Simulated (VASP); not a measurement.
A convergence study with VASP on RbCl (space group no. 225 when undisturbed): a few settings are varied, all else stays as given below, so the limit is that of these other settings. One atom is moved off its site, so that forces are finite.

```yaml
crystal:
  lattice:
    - [0.00000, 3.27355, 3.27355]
    - [3.27355, 0.00000, 3.27355]
    - [3.27355, 3.27355, 0.00000]
  atoms:
    - { symbol: Rb, position: [0.00764, 0.00764, 0.99236] }
    - { symbol: Cl, position: [0.50000, 0.50000, 0.50000] }
```

The numbers are results of PBE GGA, VASP's PBE PAW potentials (set 64) (plane waves; VASP 6.6.1), not measurements. The last row used: 300 eV cut-off, 7×7×7 Γ-centred mesh, Fermi-Dirac smearing of 0.020 eV, potentials Rb_sv Cl.

E is the energy extrapolated to zero smearing, not the free energy. Gaps are read on the run's mesh, which can miss a band edge.

```
setting       E (eV/atom)  pressure (GPa)  gap on the mesh (eV)  irreducible k-points
------------  -----------  --------------  --------------------  --------------------
SIGMA = 0.5    (withheld)      (withheld)            (withheld)                    40
SIGMA = 0.2       -3.3279            1.01                 5.049                    40
SIGMA = 0.1       -3.3279            1.01                 5.049                    40
SIGMA = 0.02      -3.3279            1.01                 5.049                    40
```

Problem. What belongs in the gaps?

Solution. 
- SIGMA = 0.5, E (eV/atom): -3.3229
- SIGMA = 0.5, pressure (GPa): 1.04
- SIGMA = 0.5, gap on the mesh (eV): 5.051

Left out are rungs that failed or repeat a setting and relaxations that didn't move; long series are thinned to 24 rows.

The structure is a typed RbCl crystal (space group no. 225). The cell was not relaxed at this level, it is distorted from the ideal structure.
